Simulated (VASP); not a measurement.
Computed with vdW-DF2, VASP's PBE PAW potentials (set 64) (plane waves; VASP).

The input files of a VASP run:

**POSCAR**
```
HgS
1
    0.0000000000     3.0346740624     3.0346740624
    3.0346740624     0.0000000000     3.0346740624
    3.0346740624     3.0346740624     0.0000000000
Hg S
1 1
Direct
  0.0000000000   0.0000000000   0.0000000000
  0.2500000000   0.2500000000   0.2500000000
```

File KPOINTS:
```
Automatic mesh
0
Gamma
10 10 10
0 0 0
```

### INCAR
```
# general
SYSTEM   = HgS
PREC     = Accurate
ENCUT    = 520   # plane-wave cut-off (eV)
LREAL    = .FALSE.
LASPH    = .TRUE.

# electronic loop
EDIFF    = 1E-7   # SCF stop (eV)
NELM     = 100
ALGO     = Normal   # blocked Davidson
LMAXMIX  = 6   # l cut-off of mixed one-centre charges

# smearing
ISMEAR   = 1   # Methfessel-Paxton
SIGMA    = 0.1   # width (eV)

# functional
GGA      = ML
LUSE_VDW = .TRUE.
AGGAC    = 0.0
ZAB_VDW  = -1.8867

# ions
ISIF     = 2   # forces and stress, cell fixed

# output
LWAVE    = .FALSE.
LCHARG   = .FALSE.
```

POTCAR, in this order: Hg S (PBE.64 set). Program: vasp_std.

### Question
What will the output report for the number of irreducible k-points (NKPTS), largest plane-wave count, number of space-group operations, FFT grid (NGX, NGY, NGZ)?

### Answer

```yaml
number of irreducible k-points (NKPTS): 47
largest_plane_wave_count: 1524
number_of_space_group_operations: 24
FFT grid (NGX, NGY, NGZ): 32 × 32 × 32
```

The compound is HgS in the zinc blende structure, metacinnabar; cinnabar is the stable form. This cell is one point of a volume scan, at 0.94 of the reference volume.
